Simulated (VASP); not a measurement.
# BaCa (Fm-3m) in VASP: a series of runs

BaCa is run at these levels: PBE; tasks: single point.

Everything below comes from runs of VASP 6.6.1. Logs are shortened: lines on timing, memory, paths and dates and some standing lists are left out, and cuts for length are marked.

### 1 The cell of the first run

The structure is cubic, space group Fm-3m (No. 225). The conventional cell has a = 7.518 Å, b = 7.518 Å, c = 7.518 Å, α = 90.00°, β = 90.00°, γ = 90.00°. Ba (site symmetry m-3m) has 6 Ca at 3.76 Å within 4.9 Å. Within 4.9 Å of Ca (site symmetry m-3m) lie 6 Ba at 3.76 Å.

The cell was generated, and may not be a known phase.

### 2 Single point, PBE

The input, INCAR:

```
PREC = Accurate ; ENCUT = 500
EDIFF = 1E-6 ; ISMEAR = 0
SIGMA = 0.1 ; LREAL = F
LASPH = T ; NELM = 120
ALGO = Normal ; ISIF = 2
LWAVE = F ; LCHARG = F
GGA = PE ; NBANDS = 17
GGA_COMPAT = F
```

The input, KPOINTS:

```
Automatic mesh
0
Gamma
  4 4 4
```

The input, POSCAR:

```
BaCa
1.0
    0.0000000000      3.7590283347      3.7590283347
    3.7590283347      0.0000000000      3.7590283347
    3.7590283347      3.7590283347      0.0000000000
Ba Ca
1 1
Direct
    0.5000000000      0.5000000000      0.5000000000
    0.0000000000      0.0000000000      0.0000000000
```

Potentials or basis: VASP PAW PBE potentials, release 64 (Ba_sv, Ca_sv).

The run is started by

```bash
> cat potpaw_PBE.64/Ba_sv/POTCAR potpaw_PBE.64/Ca_sv/POTCAR > POTCAR
> mpirun -np 1 vasp_std > vasp.out
```

OUTCAR:

```text
PREC = Accurate
   ENCUT = 500
   EDIFF = 1E-6
   ISMEAR = 0
   LREAL = F
   LASPH = T
   NELM = 120
   ISIF = 2
   GGA = PE

 ion  position               nearest neighbor table
   1  0.500  0.500  0.500-   2 3.76   2 3.76   2 3.76   2 3.76   2 3.76   2 3.76
   2  0.000  0.000  0.000-   1 3.76   1 3.76   1 3.76   1 3.76   1 3.76   1 3.76

  LATTYP: Found a face centered cubic cell.
 ALAT       =     7.5180566694

  Lattice vectors:

 A1 = (   0.0000000000,   3.7590283347,   3.7590283347)
 A2 = (   3.7590283347,   0.0000000000,   3.7590283347)
 A3 = (   3.7590283347,   3.7590283347,   0.0000000000)

Analysis of symmetry for initial positions (statically):
=====================================================================
 Subroutine PRICEL returns:
 Original cell was already a primitive cell.

 Routine SETGRP: Setting up the symmetry group for a
 face centered cubic supercell.

 Subroutine GETGRP returns: Found 48 space group operations
 (whereof 48 operations were pure point group operations)
 out of a pool of 48 trial point group operations.

The static configuration has the point symmetry O_h .

Analysis of symmetry for dynamics (positions and initial velocities):
=====================================================================
 Subroutine PRICEL returns:
 Original cell was already a primitive cell.

 Routine SETGRP: Setting up the symmetry group for a
 face centered cubic supercell.

 Subroutine GETGRP returns: Found 48 space group operations
 (whereof 48 operations were pure point group operations)
 out of a pool of 48 trial point group operations.

The dynamic configuration has the point symmetry O_h .

 Subroutine INISYM returns: Found 48 space group operations
 (whereof 48 operations are pure point group operations),
 and found     1 'primitive' translations

----------------------------------------------------------------------------------------

                                     Primitive cell

  volume of cell :     106.2324

  direct lattice vectors                    reciprocal lattice vectors
     0.000000000  3.759028335  3.759028335    -0.133013097  0.133013097  0.133013097
     3.759028335  0.000000000  3.759028335     0.133013097 -0.133013097  0.133013097
     3.759028335  3.759028335  0.000000000     0.133013097  0.133013097 -0.133013097

  length of vectors
     5.316068852  5.316068852  5.316068852     0.230385442  0.230385442  0.230385442

  position of ions in fractional coordinates (direct lattice)
     0.500000000  0.500000000  0.500000000
     0.000000000  0.000000000  0.000000000

  ion indices of the primitive-cell ions
   primitive index   ion index
                 1           1
                 2           2

----------------------------------------------------------------------------------------

 KPOINTS: Automatic mesh

Automatic generation of k-mesh.
 Grid dimensions read from file:
 generate k-points for:    4    4    4

 Generating k-lattice:

  Cartesian coordinates                     Fractional coordinates (reciprocal lattice)
    -0.033253274  0.033253274  0.033253274     0.250000000  0.000000000  0.000000000
     0.033253274 -0.033253274  0.033253274     0.000000000  0.250000000  0.000000000
     0.033253274  0.033253274 -0.033253274     0.000000000  0.000000000  0.250000000

  Length of vectors
     0.057596360  0.057596360  0.057596360

  Shift w.r.t. Gamma in fractional coordinates (k-lattice)
     0.000000000  0.000000000  0.000000000

 Subroutine IBZKPT returns following result:
 ===========================================

 Found      8 irreducible k-points:

 Following reciprocal coordinates:
            Coordinates               Weight
  0.000000  0.000000  0.000000      1.000000
  0.250000  0.000000  0.000000      8.000000
  0.500000  0.000000  0.000000      4.000000
  0.250000  0.250000  0.000000      6.000000
  0.500000  0.250000  0.000000     24.000000
 -0.250000  0.250000  0.000000     12.000000
  0.500000  0.500000  0.000000      3.000000
 -0.250000  0.500000  0.250000      6.000000
   k-points           NKPTS =      8   k-points in BZ     NKDIM =      8   number of bands    NBANDS=     17
   number of dos      NEDOS =    301   number of ions     NIONS =      2
   total plane-waves  NPLWV =  64000
   dimension x,y,z NGX =    40 NGY =   40 NGZ =   40
   dimension x,y,z NGXF=    80 NGYF=   80 NGZF=   80
   ions per type =               1   1
   NGX,Y,Z   is equivalent  to a cutoff of  12.51, 12.51, 12.51 a.u.
   NGXF,Y,Z  is equivalent  to a cutoff of  25.02, 25.02, 25.02 a.u.
 SYSTEM =  unknown system
   PREC   = accura    normal or accurate (medium, high low for compatibility)
   ISTART =      0    job   : 0-new  1-cont  2-samecut
   ICHARG =      2    charge: 1-file 2-atom 10-const
   ISPIN  =      1    spin polarized calculation?
   LNONCOLLINEAR =      F non collinear calculations
   LSORBIT =      F    spin-orbit coupling
   LASPH  =      T    aspherical Exc in radial PAW
   ENCUT  =  500.0 eV  36.75 Ry    6.06 a.u.   9.69  9.69  9.69*2*pi/ulx,y,z
   NELM   =    120;   NELMIN=  2; NELMDL= -5     # of ELM steps
   EDIFF  = 0.1E-05   stopping-criterion for ELM
   LREAL  =      F    real-space projection
   EDIFFG = 0.1E-04   stopping-criterion for IOM
   NSW    =      0    number of steps for IOM
   IBRION =     -1    ionic relax: 0-MD 1-quasi-New 2-CG
   NFREE  =      0    steps in history (QN), initial steepest desc. (CG)
   ISIF   =      2    stress and relaxation
   ISYM   =      2    0-nonsym 1-usesym 2-fastsym
   POTIM  = 0.5000    time-step for ionic-motion
   TEBEG  =    0.0;   TEEND  =   0.0 temperature during run
   PSTRESS=    0.0 pullay stress
   NELECT =      20.0000    total number of electrons
   NUPDOWN=      -1.0000    fix difference up-down
   EMIN   =  10.00;   EMAX   =-10.00  energy-range for DOS
   EFERMI =   0.00;   METHOD = LEGACY
   ISMEAR =     0;   SIGMA  =   0.10  broadening in eV -4-tet -1-fermi 0-gaus
   EFERMI_NEDOS =   21; number of points for ismear=-14 and -15
   IALGO  =     38    algorithm
   IMIX   =      4    mixing-type and parameters
     AMIX     =   0.40;   BMIX     =  1.00
     AMIX_MAG =   1.60;   BMIX_MAG =  1.00
  volume/ion in A,a.u.               =      53.12       358.45
  Fermi-wavevector in a.u.,A,eV,Ry     =   0.938280  1.773093 11.978158  0.880370
  Thomas-Fermi vector in A             =   2.065476
   LORBIT       =      0    0 simple, 1 ext, 2 COOP (PROOUT), +10 PAW based schemes
   GGA     = PE    functional components
   LHFCALC =     F    Hartree Fock is set to
   AEXX    =    0.0000 exact exchange contribution
   IVDW    =     0    specifies the selected vdW correction
   LEPSILON=     F    determine dielectric tensor
   LRPA    =     F    only Hartree local field effects (RPA)
 non-spin polarized calculation
 Gauss-broadening in eV      SIGMA  =   0.10
  energy-cutoff  :      500.00
  volume of cell :      106.23
 maximum number of plane-waves:      2733
 NGX is ok and might be reduce to    40
   NGX = 19   NGY = 19   NGZ = 19

 number of electron      19.9999999 magnetization

 Free energy of the ion-electron system (eV)
  ---------------------------------------------------
  ext. energy  EPLUGINS =         0.00000000
  ---------------------------------------------------
  free energy    TOTEN  =        -3.04458010 eV

  energy without entropy =       -3.03449222  energy(sigma->0) =       -3.03953616

 E-fermi :   1.6580     XC(G=0):  -7.4914

 val. band max:        1.5417020246   @ k =  -0.2500   0.2500   0.0000
 cond. band min:       1.6675717477   @ k =   0.2500   0.0000   0.0000
 fundamental gap:      0.1258697230
 Fermi energy:         1.6580151872

 k-point     1 :       0.0000    0.0000    0.0000
  band No.  band energies     occupation
      1     -40.8176      2.00000
      2     -27.1143      2.00000
      3     -21.8156      2.00000
      4     -21.8156      2.00000
      5     -21.8156      2.00000
      6     -12.2878      2.00000
      7     -12.2878      2.00000
      8     -12.2878      2.00000
      9      -1.5156      2.00000
     10       1.9853      0.00000
     11       1.9853      0.00000
     12       1.9853      0.00000
     13       2.1320      0.00000
     14       2.1320      0.00000
     15       5.8316      0.00000
     16       5.8316      0.00000
     17       5.8322      0.00000

 k-point     2 :       0.2500    0.0000    0.0000
  band No.  band energies     occupation
      1     -40.8175      2.00000
      2     -27.1130      2.00000
      3     -21.8160      2.00000
      4     -21.8157      2.00000
      5     -21.8157      2.00000
      6     -12.3375      2.00000
      7     -12.2984      2.00000
      8     -12.2984      2.00000
      9      -0.8517      2.00000
     10       1.6676      0.89249
     11       2.2891      0.00000
     12       2.2891      0.00000
     13       2.5229      0.00000
     14       2.5229      0.00000
     15       4.5520      0.00000
     16       4.8732      0.00000
     17       4.8732      0.00000

 k-point     3 :       0.5000    0.0000    0.0000
  band No.  band energies     occupation
      1     -40.8174      2.00000
      2     -27.1116      2.00000
      3     -21.8165      2.00000
      4     -21.8158      2.00000
      5     -21.8158      2.00000
      6     -12.3860      2.00000
      7     -12.3090      2.00000
      8     -12.3090      2.00000
      9       0.4862      2.00000
     10       0.8624      2.00000
     11       2.6337      0.00000
     12       2.6337      0.00000
     13       3.3683      0.00000
     14       3.3683      0.00000
     15       3.6891      0.00000
     16       4.0283      0.00000
     17       4.0284      0.00000

 k-point     4 :       0.2500    0.2500    0.0000
  band No.  band energies     occupation
      1     -40.8175      2.00000
      2     -27.1122      2.00000
      3     -21.8165      2.00000
      4     -21.8165      2.00000
      5     -21.8162      2.00000
      6     -12.3388      2.00000
      7     -12.3040      2.00000
      8     -12.3040      2.00000
      9      -0.6893      2.00000
     10       1.3944      1.99981
     11       2.2831      0.00000
     12       2.3795      0.00000
     13       2.7322      0.00000
     14       2.7322      0.00000
     15       3.8339      0.00000
     16       4.8118      0.00000
     17       4.8118      0.00000

 k-point     5 :       0.5000    0.2500    0.0000
  band No.  band energies     occupation
      1     -40.8174      2.00000
      2     -27.1106      2.00000
      3     -21.8181      2.00000
      4     -21.8168      2.00000
      5     -21.8167      2.00000
      6     -12.3647      2.00000
      7     -12.3267      2.00000
      8     -12.3143      2.00000
      9       0.4415      2.00000
     10       1.1484      2.00000
     11       1.8730      0.00236
     12       2.7267      0.00000
     13       2.8095      0.00000
     14       3.5875      0.00000
     15       3.7864      0.00000
     16       4.0030      0.00000
     17       4.3736      0.00000

 k-point     6 :      -0.2500    0.2500    0.0000
  band No.  band energies     occupation
      1     -40.8174      2.00000
      2     -27.1113      2.00000
      3     -21.8176      2.00000
      4     -21.8163      2.00000
      5     -21.8158      2.00000
      6     -12.3604      2.00000
      7     -12.3242      2.00000
      8     -12.3088      2.00000
      9       0.0605      2.00000
     10       1.5417      1.90001
     11       1.8787      0.00180
     12       2.8560      0.00000
     13       2.8625      0.00000
     14       2.9270      0.00000
     15       3.8310      0.00000
     16       3.8901      0.00000
     17       4.6992      0.00000

 k-point     7 :       0.5000    0.5000    0.0000
  band No.  band energies     occupation
      1     -40.8174      2.00000
      2     -27.1095      2.00000
      3     -21.8201      2.00000
      4     -21.8175      2.00000
      5     -21.8175      2.00000
      6     -12.3676      2.00000
      7     -12.3196      2.00000
      8     -12.3196      2.00000
      9       0.3963      2.00000
     10       0.9708      2.00000
     11       1.9192      0.00022
     12       2.6655      0.00000
     13       2.6760      0.00000
     14       4.1284      0.00000
     15       4.1284      0.00000
     16       4.3925      0.00000
     17       4.3925      0.00000

 k-point     8 :      -0.2500    0.5000    0.2500
  band No.  band energies     occupation
      1     -40.8174      2.00000
      2     -27.1098      2.00000
      3     -21.8188      2.00000
      4     -21.8188      2.00000
      5     -21.8159      2.00000
      6     -12.3439      2.00000
      7     -12.3439      2.00000
      8     -12.3302      2.00000
      9       0.9273      2.00000
     10       1.4334      1.99851
     11       1.4334      1.99851
     12       2.0908      0.00000
     13       3.0010      0.00000
     14       3.5497      0.00000
     15       4.1567      0.00000
     16       4.1757      0.00000
     17       4.1757      0.00000

------------------------ aborting loop because EDIFF is reached ----------------------------------------

  FORCE on cell =-STRESS in cart. coord.  units (eV):
  Direction    XX          YY          ZZ          XY          YZ          ZX
  --------------------------------------------------------------------------------------
  -------------------------------------------------------------------------------------
  Total        0.1719689      0.1719689      0.1719689      0.0000000      0.0000000      0.0000000
  in kB        2.5936035      2.5936035      2.5936035      0.0000000      0.0000000      0.0000000
  external PRESSURE =       2.5936035 kB  Pullay stress =       0.0000000 kB

 VOLUME and BASIS-vectors are now :
 -----------------------------------------------------------------------------
  energy-cutoff  :      500.00
  volume of cell :      106.23
      direct lattice vectors                 reciprocal lattice vectors
     0.000000000  3.759028335  3.759028335    -0.133013097  0.133013097  0.133013097
     3.759028335  0.000000000  3.759028335     0.133013097 -0.133013097  0.133013097
     3.759028335  3.759028335  0.000000000     0.133013097  0.133013097 -0.133013097

 POSITION                                       TOTAL-FORCE (eV/Angst)
 -----------------------------------------------------------------------------------
      3.75903      3.75903      3.75903         0.000000      0.000000      0.000000
      0.00000      0.00000      0.00000        -0.000000     -0.000000     -0.000000
 -----------------------------------------------------------------------------------
    total drift:                                0.000000     -0.000000     -0.000000

  FREE ENERGIE OF THE ION-ELECTRON SYSTEM (eV)
  ---------------------------------------------------
  free  energy   TOTEN  =        -3.0445801015 eV

  energy  without entropy=       -3.0344922229  energy(sigma->0) =       -3.03953616
```

It took 22 s on 1 thread of Intel Xeon (Emerald Rapids), shared host; peak memory 0.24 GiB.

What came out:

```
Free energy            : -3.0446 eV
Pressure               : 0.3 GPa
Band gap on the k mesh : zero (bands 10 and 11 overlap by 0.55 eV)
```

Caveat: the k points lie up to 0.36 Å⁻¹ apart, too coarse for converged energies and pressures of a metal; spin-orbit coupling is left out, which moves the levels of the heavy elements.

[end of part 1 of 2]

The gap in the log of VASP goes by the Fermi energy; the results here count the filled bands.